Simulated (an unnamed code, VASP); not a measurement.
## TiSe2 in two plane-wave programs

One calculation is typed for both programs; each brings its own data sets. How far apart do they land? The cell is taken from a series of runs on this material, whose earlier steps may have relaxed, scaled, displaced or heated it; both programs get it as it stands.

Main program and level: unnamed code; plane waves, with VASP 6.6.1 beside it; PBEsol.

## Step 1: Starting point

The cell holds 3 atoms: 1 Ti and 2 Se. Its edges and angles: a = 3.397 Å, b = 3.449 Å, c = 29.927 Å, α = 90.0°, β = 90.0°, γ = 119.5°. Vacuum lies along c.

## Step 2: VASP: zone-centre phonons, PBEsol

Second derivatives magnify differences that forces hide, and they need a tight electronic threshold.

Lines of VASP's logs that name or quote its potential files are left out.

The input, INCAR:

```
SYSTEM = TiSe2
PREC = Accurate
ENCUT = 500
EDIFF = 1E-08
NELM = 120
ISMEAR = 1
SIGMA = 0.2
LREAL = .FALSE.
ALGO = Normal
GGA = PS
NBANDS = 18
LASPH = .TRUE.
LORBIT = 11
LWAVE = .FALSE.
LCHARG = .FALSE.
ISIF = 2
IBRION = 8
GGA_COMPAT = .FALSE.
NELMDL = -8
KPAR = 2
```

The input, POSCAR:

```
TiSe2
1.0
    3.3966997117      0.0000000000      0.0000000000
   -1.6983498558      3.0016614687      0.0000000000
    0.0000000000      0.0000000000     29.9272000000
Ti Se
1 2
Direct
    0.0000000000      0.0000000000      0.3341441899
    0.3317313469      0.6634626938      0.3864948263
    0.6682686531      0.3365373062      0.2817935535
```

The input, KPOINTS:

```
Automatic mesh
0
Gamma
15 15 1
0 0 0
```

PAW data sets: Ti_sv and Se (PBE family, release 64).

Started as:

```sh
$ mpirun -np 2 vasp_std
```

Numbers of over 12 decimals in the logs are rounded to 6 here.

Log:

```text
[banner, memory and clock lines left out]
running    2 mpi-ranks, on    1 nodes
 distrk:  each k-point on    1 cores,    2 groups
 distr:  one band on    1 cores,    1 groups

 POSCAR found type information on POSCAR TiSe
 POSCAR found :  2 types and       3 ions
|                                                                             |
|               ----> ADVICE to this user running VASP <----                  |
|                                                                             |
|     You enforced a specific xc type in the INCAR file but a different       |
|     [... a line on the potential file left out ...]
|     I HOPE YOU KNOW WHAT YOU ARE DOING!                                     |
|                                                                             |

 LDA part: xc-table for (Slater+PW92), standard interpolation
 POSCAR, INCAR and KPOINTS ok, starting setup
 FFT: planning ... GRIDC
 FFT: planning ... GRID_SOFT
 FFT: planning ... GRID
 WAVECAR not read
 entering main loop
       N       E                     dE             d eps       ncg     rms          rms(c)
DAV:   1     0.169667698468E+03    0.16967E+03   -0.10391E+04  2816   0.970E+02
DAV:   2     0.234654132414E+01   -0.16732E+03   -0.16330E+03  3070   0.238E+02
DAV:   3    -0.210931852799E+02   -0.23440E+02   -0.23229E+02  3972   0.832E+01
DAV:   4    -0.221957717437E+02   -0.11026E+01   -0.10996E+01  3172   0.175E+01
DAV:   5    -0.222785244957E+02   -0.82753E-01   -0.82732E-01  3538   0.371E+00
DAV:   6    -0.222795431202E+02   -0.10186E-02   -0.10186E-02  3368   0.484E-01
DAV:   7    -0.222795713299E+02   -0.28210E-04   -0.28210E-04  3472   0.703E-02
DAV:   8    -0.222795715769E+02   -0.24698E-06   -0.24651E-06  3422   0.763E-03    0.128E+01
DAV:   9    -0.207890216458E+02    0.14905E+01   -0.30395E+01  2660   0.434E+01    0.103E+01
DAV:  10    -0.198662541472E+02    0.92277E+00   -0.23491E+01  3030   0.345E+01    0.563E+00
DAV:  11    -0.193875792431E+02    0.47867E+00   -0.34229E+00  2534   0.150E+01    0.141E+00
DAV:  12    -0.193718033699E+02    0.15776E-01   -0.13146E-01  2584   0.293E+00    0.732E-01
DAV:  13    -0.193661253123E+02    0.56781E-02   -0.20920E-02  2938   0.106E+00    0.294E-01
DAV:  14    -0.193647949988E+02    0.13303E-02   -0.25122E-03  3086   0.399E-01    0.953E-02
[...]
DAV:  24    -0.193655963105E+02   -0.12967E-04   -0.67793E-07  2738   0.391E-03    0.590E-04
DAV:  25    -0.193656017811E+02   -0.54706E-05   -0.20483E-07  2880   0.157E-03    0.407E-04
DAV:  26    -0.193656036842E+02   -0.19031E-05   -0.36238E-08  2662   0.957E-04    0.364E-04
DAV:  27    -0.193656048303E+02   -0.11461E-05   -0.31511E-08  2388   0.123E-03    0.234E-04
DAV:  28    -0.193656049698E+02   -0.13950E-06   -0.75240E-10  2088   0.341E-04    0.129E-04
DAV:  29    -0.193656050959E+02   -0.12615E-06   -0.93904E-10  1762   0.251E-04    0.431E-05
DAV:  30    -0.193656051122E+02   -0.16238E-07    0.77914E-10  1704   0.106E-04    0.265E-05
DAV:  31    -0.193656051190E+02   -0.67985E-08    0.88481E-10  1406   0.469E-05
   1 F= -.19365605E+02 E0= -.19366210E+02  d E =0.181491E-02
 Linear response reoptimize wavefunctions to high precision
DAV:   1    -0.193656051197E+02   -0.68485E-09    0.94379E-10  1792   0.199E-05
DAV:   2    -0.193656051197E+02   -0.12733E-10    0.95133E-10  1518   0.726E-06
 Linear response DOF=           6
 Linear response progress:
  Degree of freedom:   1/  6
       N       E                     dE             d eps       ncg     rms          rms(c)
RMM:   1    -0.712869720030E+00   -0.71287E+00    0.12866E+01  2323   0.132E+02
RMM:   2    -0.682528703242E+00    0.30341E-01   -0.32820E-01  3976   0.464E+00    0.229E-01
RMM:   3    -0.679967498525E+00    0.25612E-02   -0.23996E-02  4541   0.104E+00    0.116E-01
RMM:   4    -0.679973648261E+00   -0.61497E-05   -0.15252E-02  5421   0.497E-01    0.324E-02
RMM:   5    -0.681244549904E+00   -0.12709E-02   -0.11958E-03  5641   0.183E-01    0.164E-02
RMM:   6    -0.681802642407E+00   -0.55809E-03   -0.39437E-04  5489   0.881E-02    0.125E-02
[...]
Linear response progress:
  Degree of freedom:   2/  6
       N       E                     dE             d eps       ncg     rms          rms(c)
RMM:   1    -0.717784543673E+00   -0.71778E+00    0.12607E+01  2312   0.132E+02
RMM:   2    -0.687220389397E+00    0.30564E-01   -0.33712E-01  4023   0.480E+00    0.229E-01
RMM:   3    -0.684356980461E+00    0.28634E-02   -0.23513E-02  4585   0.107E+00    0.117E-01
RMM:   4    -0.684287415422E+00    0.69565E-04   -0.14596E-02  5552   0.508E-01    0.321E-02
RMM:   5    -0.685384968032E+00   -0.10976E-02   -0.12224E-03  5735   0.188E-01    0.206E-02
RMM:   6    -0.685959360750E+00   -0.57439E-03   -0.37306E-04  5432   0.904E-02    0.142E-02
RMM:   7    -0.686252878961E+00   -0.29352E-03   -0.79796E-05  5455   0.474E-02    0.220E-03
RMM:   8    -0.686194386860E+00    0.58492E-04   -0.33861E-05  6110   0.241E-02    0.112E-03
RMM:   9    -0.686213378955E+00   -0.18992E-04   -0.19403E-05  6115   0.134E-02    0.681E-04
RMM:  10    -0.686233267012E+00   -0.19888E-04   -0.14444E-05  6153   0.803E-03    0.180E-04
RMM:  11    -0.686235846982E+00   -0.25800E-05   -0.11448E-05  6251   0.525E-03    0.133E-04
RMM:  12    -0.686241306262E+00   -0.54593E-05   -0.97158E-06  6055   0.367E-03    0.532E-05
[...]
RMM:  10    -0.768058259523E+00   -0.32127E-04   -0.31386E-05  5700   0.130E-02    0.375E-04
RMM:  11    -0.768074180550E+00   -0.15921E-04   -0.27289E-05  5518   0.986E-03    0.353E-04
RMM:  12    -0.768066333596E+00    0.78470E-05   -0.22355E-05  5611   0.769E-03    0.109E-04
RMM:  13    -0.768064239675E+00    0.20939E-05   -0.12440E-05  5718   0.614E-03    0.126E-04
RMM:  14    -0.768065701873E+00   -0.14622E-05   -0.10521E-05  5808   0.499E-03    0.846E-05
[...]
RMM:  19    -0.768067469580E+00   -0.24346E-06   -0.23841E-06  5579   0.234E-03    0.427E-05
RMM:  20    -0.768067447402E+00    0.22178E-07   -0.10412E-06  6011   0.206E-03    0.628E-05
RMM:  21    -0.768067510636E+00   -0.63234E-07   -0.27607E-06  5701   0.184E-03    0.107E-04
RMM:  22    -0.768067403358E+00    0.10728E-06   -0.22681E-06  5229   0.167E-03    0.978E-05
RMM:  23    -0.768067530354E+00   -0.12700E-06   -0.18536E-06  5448   0.153E-03    0.762E-05
RMM:  24    -0.768067652944E+00   -0.12259E-06   -0.27475E-06  5462   0.138E-03    0.617E-05
RMM:  25    -0.768067625855E+00    0.27089E-07   -0.21088E-06  5573   0.125E-03    0.637E-05
RMM:  26    -0.768067637048E+00   -0.11193E-07   -0.21219E-06  5593   0.114E-03    0.649E-05
 first order change of Fermi-energy  -0.45612E-03
 force on displaced ion       1 direction 3 :   0.000   0.382 -13.475
 Linear response progress:
  Degree of freedom:   4/  6
       N       E                     dE             d eps       ncg     rms          rms(c)
RMM:   1    -0.789013905041E-01   -0.78901E-01   -0.11946E-02  9967   0.148E+00
RMM:   2    -0.737951999782E-01    0.51062E-02   -0.50695E-03  7929   0.393E-01    0.747E-02
RMM:   3    -0.741208319346E-01   -0.32563E-03   -0.13364E-03  9394   0.145E-01    0.435E-02
RMM:   4    -0.745280395172E-01   -0.40721E-03   -0.32316E-04  9408   0.817E-02    0.833E-03
RMM:   5    -0.745176868441E-01    0.10353E-04   -0.98428E-05 10025   0.374E-02    0.580E-03
RMM:   6    -0.745180145400E-01   -0.32770E-06   -0.18867E-05  9736   0.183E-02    0.345E-03
RMM:   7    -0.745213856366E-01   -0.33711E-05   -0.50630E-06  9848   0.932E-03    0.203E-03
RMM:   8    -0.745261460019E-01   -0.47604E-05   -0.32603E-06 10216   0.483E-03    0.756E-04
RMM:   9    -0.745275578177E-01   -0.14118E-05    0.13935E-06 10722   0.246E-03    0.261E-04
RMM:  10    -0.745282308065E-01   -0.67299E-06    0.35420E-08 10906   0.120E-03    0.100E-04
RMM:  11    -0.745285166359E-01   -0.28583E-06    0.67700E-07 10967   0.654E-04    0.248E-05
RMM:  12    -0.745283845565E-01    0.13208E-06   -0.34688E-07 10928   0.375E-04    0.188E-05
RMM:  13    -0.745284085147E-01   -0.23958E-07    0.51657E-08 10909   0.228E-04    0.767E-06
RMM:  14    -0.745284078304E-01    0.68428E-09   -0.16870E-07 11057   0.148E-04    0.669E-06
RMM:  15    -0.745284115110E-01   -0.36806E-08    0.80866E-09 11104   0.103E-04    0.283E-06
 first order change of Fermi-energy  -0.11247E-02
 force on displaced ion       2 direction 1 :  -3.556   0.002  -0.001
 Linear response progress:
  Degree of freedom:   5/  6
       N       E                     dE             d eps       ncg     rms          rms(c)
RMM:   1    -0.797894153801E-01   -0.79789E-01   -0.12476E-02  5664   0.149E+00
RMM:   2    -0.744993741994E-01    0.52900E-02   -0.51094E-03  4531   0.392E-01    0.761E-02
RMM:   3    -0.748306543569E-01   -0.33128E-03   -0.13192E-03  5344   0.145E-01    0.442E-02
RMM:   4    -0.752344217356E-01   -0.40377E-03   -0.32323E-04  5119   0.857E-02    0.146E-02
RMM:   5    -0.752458358162E-01   -0.11414E-04   -0.99950E-05  5350   0.483E-02    0.959E-03
RMM:   6    -0.752326869631E-01    0.13149E-04   -0.22284E-05  5536   0.223E-02    0.319E-03
RMM:   7    -0.752359048644E-01   -0.32179E-05   -0.51436E-06  6010   0.106E-02    0.143E-03
RMM:   8    -0.752397812975E-01   -0.38764E-05   -0.69481E-06  5891   0.488E-03    0.615E-04
RMM:   9    -0.752420722699E-01   -0.22910E-05    0.52170E-07  6152   0.250E-03    0.217E-04
RMM:  10    -0.752425089873E-01   -0.43672E-06    0.42729E-07  6144   0.131E-03    0.101E-04
RMM:  11    -0.752422025561E-01    0.30643E-06    0.54214E-07  6137   0.706E-04    0.515E-05
RMM:  12    -0.752423175868E-01   -0.11503E-06   -0.78954E-07  6170   0.419E-04    0.331E-05
RMM:  13    -0.752423347994E-01   -0.17213E-07    0.11637E-07  6117   0.260E-04    0.140E-05
RMM:  14    -0.752423080321E-01    0.26767E-07   -0.29647E-07  6215   0.164E-04    0.714E-06
RMM:  15    -0.752423407933E-01   -0.32761E-07    0.43366E-08  6151   0.116E-04    0.582E-06
RMM:  16    -0.752423548347E-01   -0.14041E-07   -0.20883E-08  6264   0.880E-05    0.447E-06
RMM:  17    -0.752423449680E-01    0.98666E-08   -0.28016E-08  6195   0.724E-05    0.235E-06
 first order change of Fermi-energy   0.22192E-02
 force on displaced ion       2 direction 2 :  -0.000  -3.600   0.170
 Linear response progress:
  Degree of freedom:   6/  6
       N       E                     dE             d eps       ncg     rms          rms(c)
RMM:   1    -0.132251726496E+00   -0.13225E+00    0.57952E-04  5671   0.166E+00
RMM:   2    -0.125447357724E+00    0.68044E-02   -0.52078E-03  4630   0.407E-01    0.131E-01
RMM:   3    -0.125656687912E+00   -0.20933E-03   -0.10591E-03  4694   0.207E-01    0.119E-01
RMM:   4    -0.125684598436E+00   -0.27911E-04   -0.51068E-04  4835   0.156E-01    0.602E-02
RMM:   5    -0.125826065891E+00   -0.14147E-03   -0.19088E-04  5499   0.711E-02    0.163E-02
RMM:   6    -0.125807375829E+00    0.18690E-04   -0.51780E-05  5707   0.373E-02    0.874E-03
RMM:   7    -0.125798908475E+00    0.84674E-05   -0.12153E-05  5920   0.183E-02    0.446E-03
RMM:   8    -0.125798716242E+00    0.19223E-06   -0.61316E-06  5957   0.937E-03    0.207E-03
RMM:   9    -0.125801777353E+00   -0.30611E-05   -0.51618E-06  5923   0.462E-03    0.135E-03
RMM:  10    -0.125802579847E+00   -0.80249E-06    0.32375E-06  5535   0.358E-03    0.686E-04
RMM:  11    -0.125801818049E+00    0.76180E-06   -0.82931E-08  5702   0.183E-03    0.135E-04
RMM:  12    -0.125801782159E+00    0.35890E-07   -0.17381E-06  5868   0.958E-04    0.726E-05
RMM:  13    -0.125801777936E+00    0.42233E-08   -0.14035E-07  6023   0.562E-04    0.410E-05
RMM:  14    -0.125801832607E+00   -0.54672E-07   -0.25912E-07  5927   0.313E-04    0.180E-05
RMM:  15    -0.125801823490E+00    0.91171E-08   -0.67431E-08  5609   0.234E-04    0.422E-05
 first order change of Fermi-energy   0.53255E-01
 force on displaced ion       2 direction 3 :   0.000   0.189  -8.971
 Linear response finished
```

Hardware: 2 MPI ranks of AMD EPYC 9R45 (Zen 5), shared host.

OUTCAR, selected parts (step 2):

```text
ion  position               nearest neighbor table
   1  0.000  0.000  0.334-   2 2.52   3 2.52   3 2.52   2 2.52   3 2.53   2 2.53
   2  0.332  0.663  0.386-   1 2.52   1 2.52   1 2.53
   3  0.668  0.337  0.282-   1 2.52   1 2.52   1 2.53

  LATTYP: Found a base centered orthorhombic cell.
 ALAT       =     3.3966997117
 B/A-ratio  =     1.7673987832
 C/A-ratio  =     8.8106699267

 Subroutine GETGRP returns: Found  4 space group operations
 (whereof  2 operations were pure point group operations)

The static configuration has the point symmetry C_1h.
 The point group associated with its full space group is C_2h.

 Found     64 irreducible k-points:

   k-points           NKPTS =     64   k-points in BZ     NKDIM =     64   number of bands    NBANDS=     18

   dimension x,y,z NGX =    28 NGY =   28 NGZ =  224
   dimension x,y,z NGXF=    56 NGYF=   56 NGZF=  448

   ENCUT  =  500.0 eV  36.75 Ry    6.06 a.u.   6.19  6.29 54.56*2*pi/ulx,y,z

   NELECT =      24.0000    total number of electrons

 k-points in reciprocal lattice and weights: Automatic mesh
   0.00000000  0.00000000  0.00000000       0.004
   0.06666667 -0.00000000  0.00000000       0.018
   0.13333333 -0.00000000  0.00000000       0.018
   0.20000000 -0.00000000  0.00000000       0.018
   0.26666667 -0.00000000  0.00000000       0.018
   0.33333333 -0.00000000  0.00000000       0.018
   0.40000000  0.00000000  0.00000000       0.018
   0.46666667  0.00000000  0.00000000       0.018
   0.00000000  0.06666667  0.00000000       0.009
[...]
0.00000000  0.46666667  0.00000000       0.009
   0.06666667  0.46666667  0.00000000       0.009

 average (electrostatic) potential at core
       1 -84.4008       2 -60.9631       3 -60.9631

  Total        0.9132951      0.2409806      0.0780960      0.0000000     -0.0023427     -0.0000000
  in kB        4.7955315      1.2653412      0.4100668      0.0000000     -0.0123012     -0.0000000
  external PRESSURE =       2.1569798 kB  Pullay stress =       0.0000000 kB

  energy-cutoff  :      500.00
  volume of cell :      305.13
      direct lattice vectors                 reciprocal lattice vectors
     3.396699712  0.000000000  0.000000000     0.294403417  0.166574414  0.000000000
    -1.698349856  3.001661469  0.000000000     0.000000000  0.333148828  0.000000000
     0.000000000  0.000000000 29.927200000     0.000000000  0.000000000  0.033414419

 POSITION                                       TOTAL-FORCE (eV/Angst)
 -----------------------------------------------------------------------------------
      0.00000      0.00000     10.00000         0.000000      0.000000      0.000000
      0.00000      1.99149     11.56671        -0.000000     -0.000795      0.028806
      1.69835      1.01017      8.43329         0.000000      0.000795     -0.028806
 -----------------------------------------------------------------------------------
    total drift:                               -0.000000      0.000000      0.000034

 Eigenvectors and eigenvalues of the dynamical matrix
 ----------------------------------------------------

   1 f  =    9.471361 THz    59.510317 2PiTHz  315.930601 cm-1    39.170385 meV
             X         Y         Z           dx          dy          dz
      0.000000  0.000000 10.000000     0.000000    0.033390   -0.875486
      0.000000  1.991490 11.566708    -0.000000   -0.012797    0.340648
      1.698350  1.010171  8.433292    -0.000000   -0.012797    0.340648

   2 f  =    5.892916 THz    37.026286 2PiTHz  196.566536 cm-1    24.371133 meV
             X         Y         Z           dx          dy          dz
      0.000000  0.000000 10.000000    -0.000000    0.000000   -0.000000
      0.000000  1.991490 11.566708    -0.000000   -0.020955    0.706796
      1.698350  1.010171  8.433292     0.000000    0.020955   -0.706796

   3 f  =    4.824387 THz    30.312519 2PiTHz  160.924236 cm-1    19.952053 meV
             X         Y         Z           dx          dy          dz
      0.000000  0.000000 10.000000    -0.000000   -0.875110   -0.033430
      0.000000  1.991490 11.566708     0.000000    0.341131    0.012745
      1.698350  1.010171  8.433292     0.000000    0.341131    0.012745

   4 f  =    4.680491 THz    29.408392 2PiTHz  156.124372 cm-1    19.356946 meV
             X         Y         Z           dx          dy          dz
      0.000000  0.000000 10.000000     0.876068   -0.000000   -0.000000
      0.000000  1.991490 11.566708    -0.340958    0.000000    0.000000
      1.698350  1.010171  8.433292    -0.340958    0.000000    0.000000

   5 f  =    4.113175 THz    25.843842 2PiTHz  137.200755 cm-1    17.010718 meV
             X         Y         Z           dx          dy          dz
      0.000000  0.000000 10.000000     0.000000    0.000000    0.000000
      0.000000  1.991490 11.566708     0.707107    0.000000    0.000000
      1.698350  1.010171  8.433292    -0.707107   -0.000000   -0.000000

   6 f  =    4.101403 THz    25.769878 2PiTHz  136.808092 cm-1    16.962034 meV
             X         Y         Z           dx          dy          dz
      0.000000  0.000000 10.000000    -0.000000   -0.000000   -0.000000
      0.000000  1.991490 11.566708     0.000000   -0.706796   -0.020955
      1.698350  1.010171  8.433292    -0.000000    0.706796    0.020955

   7 f/i=    0.000546 THz     0.003430 2PiTHz    0.018207 cm-1     0.002257 meV
             X         Y         Z           dx          dy          dz
      0.000000  0.000000 10.000000    -0.000000   -0.324198   -0.357181
      0.000000  1.991490 11.566708    -0.000000   -0.416199   -0.458734
      1.698350  1.010171  8.433292    -0.000000   -0.416199   -0.458734

   8 f/i=    0.000821 THz     0.005158 2PiTHz    0.027382 cm-1     0.003395 meV
             X         Y         Z           dx          dy          dz
      0.000000  0.000000 10.000000     0.482188   -0.000000   -0.000000
      0.000000  1.991490 11.566708     0.619474   -0.000000   -0.000000
      1.698350  1.010171  8.433292     0.619474   -0.000000   -0.000000

   9 f/i=    0.004566 THz     0.028690 2PiTHz    0.152308 cm-1     0.018884 meV
             X         Y         Z           dx          dy          dz
      0.000000  0.000000 10.000000     0.000000    0.357720   -0.323773
      0.000000  1.991490 11.566708     0.000000    0.458524   -0.416365
      1.698350  1.010171  8.433292     0.000000    0.458524   -0.416365

 ELASTIC MODULI CONTR FROM IONIC RELAXATION (kBar)
 Direction    XX          YY          ZZ          XY          YZ          ZX
 --------------------------------------------------------------------------------
 XX         -87.1589    -56.8628   -145.6795     -0.0000     46.2704      0.0000
 YY         -56.8628    -76.2473   -136.4598     -0.0000    -39.0072     -0.0000
 ZZ        -145.6795   -136.4598   -287.3096     -0.0000      4.1344      0.0000
 XY          -0.0000     -0.0000     -0.0000    -16.9852     -0.0000     45.9529
 YZ          46.2704    -39.0072      4.1344     -0.0000   -146.8587     -0.0000
 ZX           0.0000     -0.0000      0.0000     45.9529     -0.0000   -124.3244
 --------------------------------------------------------------------------------
```

This run has no spin polarisation, so a moment on Ti, if there is one, isn't seen. Energies printed during the response cycles are not total energies of the cell.

(Continued in part 2 of 2.)

[Lines on the potential files, build, host, timing and source positions are cut from VASP's logs without a mark.]

[Logs are printed without paths, hosts, clocks, repeated set-up lines and the standing remarks that a program may print on its own settings, such as how far it seeks lower states.]

[Hosts, paths, dates, database ids (printed as entryN), source tags and the programs' standing remarks are cut or masked in the printed files.]

[VASP runs that did not converge can be left out without a line of their own.]
